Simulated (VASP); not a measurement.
Cu2IBr:

```
Cu Br I
1.0
     0.00000    5.91858   -5.91858
     5.91858    5.91858    0.00000
     5.91858    0.00000   -5.91858
Cu Br I
8 4 4
Cartesian
  4.4389 4.4389 -4.4389
  7.3982 7.3982 -4.4389
  4.4389 7.3982 -7.3982
  7.3982 10.3575 -7.3982
  7.3982 4.4389 -7.3982
  10.3575 7.3982 -7.3982
  7.3982 7.3982 -10.3575
  10.3575 10.3575 -10.3575
  2.9593 2.9593 -5.9186
  5.9186 5.9186 -5.9186
  2.9593 0.0000 -2.9593
  2.9593 5.9186 -2.9593
  5.9186 2.9593 -2.9593
  0.0000 2.9593 -2.9593
  0.0000 0.0000 0.0000
  2.9593 2.9593 0.0000
```

The cell was built by a generator and needn't be a form met in nature.

```yaml
Program: VASP 6.6.1
Task: relaxation of cell and atoms
Functional: PBE
Potentials_or_basis: VASP PAW PBE potentials, release 64 (Cu, Br, I)
Cutoff: 600 eV
k_mesh: 4 × 4 × 4
Occupations: gaussian, width 0.03 eV
Spin: collinear spin, ferromagnetic start
Starting_moments: "[1.0, 1.0, 1.0, 1.0, 1.0, 1.0, 1.0, 1.0, 0.0, 0.0, 0.0, 0.0, 0.0, 0.0, 0.0, 0.0] μB"
```

At the start: pressure 0.2 GPa; volume 25.92 Å³/atom.

Question: How do energy, volume and symmetry change on relaxing?

Answer: Over 14 steps the energy falls by 3.2 meV/atom and the volume is 25.88 Å³/atom (-0.1 %); space group Ima2 (No. 46, to 0.05 Å); moment 0.00 μB per cell.

The path:
```csv
step,energy change (eV),largest force (eV/Å),pressure (GPa),volume (Å³)
1,0.0000,0.2129,0.17,414.65
2,-0.0146,0.1730,-0.10,416.30
3,-0.0262,0.1251,-0.37,418.40
4,-0.0264,0.0494,-0.94,422.63
5,-0.0299,0.0920,-0.44,420.09
6,-0.0423,0.0660,-0.14,417.33
7,-0.0457,0.0551,-0.14,416.22
8,-0.0495,0.0328,0.11,414.02
9,-0.0498,0.0321,0.02,413.73
10,-0.0500,0.0346,0.10,413.15
11,-0.0511,0.0252,0.06,413.58
12,-0.0514,0.0165,0.00,413.99
13,-0.0515,0.0103,-0.04,414.05
14,-0.0516,0.0094,-0.04,414.09
```

Final structure:
```cif
data_structure
_symmetry_space_group_name_H-M 'P 1'
_symmetry_Int_Tables_number 1
_cell_length_a 8.3718
_cell_length_b 8.3665
_cell_length_c 8.3718
_cell_angle_alpha 60.021
_cell_angle_beta 59.787
_cell_angle_gamma 60.021
_cell_volume 414.09
loop_
_atom_site_label
_atom_site_type_symbol
_atom_site_fract_x
_atom_site_fract_y
_atom_site_fract_z
_atom_site_occupancy
Cu1 Cu 0.38276 0.37215 0.37295 1
Cu2 Cu 0.37295 0.87215 0.38276 1
Cu3 Cu 0.86892 0.36928 0.38135 1
Cu4 Cu 0.86892 0.88045 0.38135 1
Cu5 Cu 0.38135 0.38045 0.86892 1
Cu6 Cu 0.38135 0.86928 0.86892 1
Cu7 Cu 0.86519 0.37830 0.87821 1
Cu8 Cu 0.87821 0.87830 0.86519 1
Br1 Br 0.49969 0.00031 0.49969 1
Br2 Br 0.49969 0.50031 0.49969 1
Br3 Br 0.00056 0.00008 0.49928 1
Br4 Br 0.49928 0.50008 0.00056 1
I1 I 0.00131 0.49996 0.49876 1
I2 I 0.49876 0.99996 0.00131 1
I3 I 0.00052 0.99948 0.00052 1
I4 I 0.00052 0.49948 0.00052 1
```

Timing: the PBE cell relaxation behind this (16 atoms in its input) took 94 min on one NVIDIA H100 GPU, with one MPI rank of AMD EPYC 7R13 (Zen 3). Launch command: `mpirun -np 1 vasp_std > vasp.out`. The host and GPU were shared with other jobs, which can slow a run.
